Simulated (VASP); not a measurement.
All values below come from vdW-DF-cx, VASP's PBE PAW potentials (set 64) (plane waves; VASP 6.6.1).

The input files of a VASP run:

File KPOINTS:
```
Automatic mesh
0
Gamma
9 9 9
0 0 0
```

### INCAR
```
# general
SYSTEM   = Be2C
PREC     = Accurate
ENCUT    = 520   # plane-wave cut-off (eV)
LREAL    = .FALSE.   # projection in real space or not
LASPH    = .TRUE.

# electronic loop
EDIFF    = 1E-7
NELM     = 100
ALGO     = Normal

# smearing
ISMEAR   = 0   # Gaussian
SIGMA    = 0.05   # width (eV)

# functional
GGA      = CX
LUSE_VDW = .TRUE.
AGGAC    = 0.0

# ions
ISIF     = 2   # forces and stress, cell fixed

# output
LWAVE    = .FALSE.
LCHARG   = .FALSE.
```

File POSCAR:
```
Be2C
1
    0.0000000000     2.1723358013     2.1723358013
    2.1723358013     0.0000000000     2.1723358013
    2.1723358013     2.1723358013     0.0000000000
Be C
2 1
Direct
  0.2500000000   0.2500000000   0.2500000000
  0.7500000000   0.7500000000   0.7500000000
  0.0000000000   0.0000000000   0.0000000000
```

POTCAR, in this order: Be C (PBE.64 set). Program: vasp_std.

**Question.** Estimate the energy per atom (σ→0).

**Answer.** 
The energy per atom (σ→0) is -5.191 eV/atom.

File OSZICAR:
```
...
DAV:   8    -0.155722994398E+02    0.69203E-03   -0.77273E-03   560   0.113E+00    0.202E-01
DAV:   9    -0.155723001881E+02   -0.74829E-06   -0.57672E-05   944   0.846E-02    0.165E-01
DAV:  10    -0.155723537107E+02   -0.53523E-04   -0.34636E-04   608   0.125E-01    0.209E-02
DAV:  11    -0.155723439943E+02    0.97164E-05   -0.38200E-05   640   0.383E-02    0.805E-03
DAV:  12    -0.155723436199E+02    0.37443E-06   -0.62330E-06   752   0.176E-02    0.148E-03
DAV:  13    -0.155723437219E+02   -0.10205E-06   -0.48316E-08   528   0.248E-03    0.651E-04
DAV:  14    -0.155723437146E+02    0.73579E-08   -0.12067E-08   344   0.740E-04
   1 F= -.15572344E+02 E0= -.15572344E+02  d E =-.121703E-10
```

The compound is Be2C in the antifluorite structure. It was relaxed first.
